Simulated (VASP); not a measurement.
Input:

```
CELL_PARAMETERS angstrom
      0.00000     2.57538     2.57538
      2.57538     0.00000     2.57538
      2.57538     2.57538     0.00000
ATOMIC_POSITIONS crystal
  La 0.00000 0.00000 0.00000
```

Method: PBEsol GGA with spin-orbit coupling, VASP's PBE PAW potentials (set 64) (plane waves; VASP 6.6.1). Settings: 400 eV cut-off, 11×11×11 Γ-centred mesh, Gaussian smearing of 0.050 eV, potentials La.

**Question.** Estimate the energy per atom (σ→0), band gap (over mesh and band path) with the smallest direct gap where there is one.

**Answer.** 
The band gap (over mesh and band path) is none (metal, semimetal or under 0.01 eV). The energy per atom (σ→0) is -5.646 eV/atom.

Only differences to runs with the same potentials and settings are physical.

The structure was generated: La was put into the fcc type (Fm-3m), which need not be its known phase. It was relaxed first, which changed the volume by -9 %.
